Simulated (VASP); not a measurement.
OSZICAR of a VASP run on LiF (rock salt):

**OSZICAR**
```
       N       E                     dE             d eps       ncg     rms          rms(c)
DAV:   1     0.344738270885E+02    0.34474E+02   -0.64337E+03  1892   0.131E+03
DAV:   2    -0.135672765178E+02   -0.48041E+02   -0.46641E+02  2034   0.238E+02
DAV:   3    -0.149572428078E+02   -0.13900E+01   -0.13859E+01  2597   0.393E+01
DAV:   4    -0.149755537675E+02   -0.18311E-01   -0.18289E-01  2511   0.442E+00
DAV:   5    -0.149756743660E+02   -0.12060E-03   -0.12060E-03  2419   0.223E-01    0.389E+00
DAV:   6    -0.118706077052E+02    0.31051E+01   -0.47205E-01  2341   0.723E+00    0.189E+00
DAV:   7    -0.130304678493E+02   -0.11599E+01   -0.32780E+00  2098   0.161E+01    0.293E+00
DAV:   8    -0.119932614911E+02    0.10372E+01   -0.45345E-01  1867   0.669E+00    0.140E+00
DAV:   9    -0.117536492723E+02    0.23961E+00   -0.52805E-01  1842   0.758E+00    0.107E+00
DAV:  10    -0.118959375901E+02   -0.14229E+00   -0.22940E-01  1836   0.562E+00    0.762E-02
DAV:  11    -0.119008363984E+02   -0.48988E-02   -0.34997E-03  1858   0.987E-01    0.816E-02
DAV:  12    -0.119008583986E+02   -0.22000E-04   -0.33796E-03  1905   0.686E-01    0.100E-01
DAV:  13    -0.119011198576E+02   -0.26146E-03   -0.13642E-03  1859   0.463E-01    0.135E-02
DAV:  14    -0.119013615753E+02   -0.24172E-03   -0.90426E-05  1856   0.155E-01    0.231E-03
DAV:  15    -0.119013614794E+02    0.95871E-07   -0.17247E-06  2598   0.190E-02    0.195E-03
DAV:  16    -0.119013663989E+02   -0.49195E-05   -0.12689E-06  1924   0.176E-02    0.943E-04
DAV:  17    -0.119013629364E+02    0.34624E-05   -0.10236E-06  1867   0.173E-02    0.603E-04
DAV:  18    -0.119013654267E+02   -0.24902E-05   -0.47533E-07  1862   0.122E-02    0.366E-04
DAV:  19    -0.119013635101E+02    0.19166E-05   -0.38312E-08  1753   0.318E-03    0.658E-05
DAV:  20    -0.119013641398E+02   -0.62979E-06   -0.80889E-09   957   0.158E-03    0.447E-05
DAV:  21    -0.119013638607E+02    0.27916E-06   -0.10109E-09   964   0.458E-04    0.387E-05
DAV:  22    -0.119013639381E+02   -0.77444E-07   -0.13542E-10   963   0.162E-04
   1 F= -.11901364E+02 E0= -.11901364E+02  d E =-.123103E-11
```

Problem. Which electronic solver shows in the log?

Solution. It is blocked Davidson (ALGO = Normal, or the opening steps of other solvers). The INCAR had ALGO = Normal.

Problem. Can the final energy be trusted as converged?

Solution. The run converged. It stopped with EDIFF = 1E-7, NELM = 100 (r2SCAN meta-GGA, plane waves, VASP's PBE PAW potentials (set 64)).

The compound is LiF in the rock salt structure. This cell was strained or had an atom moved on purpose.
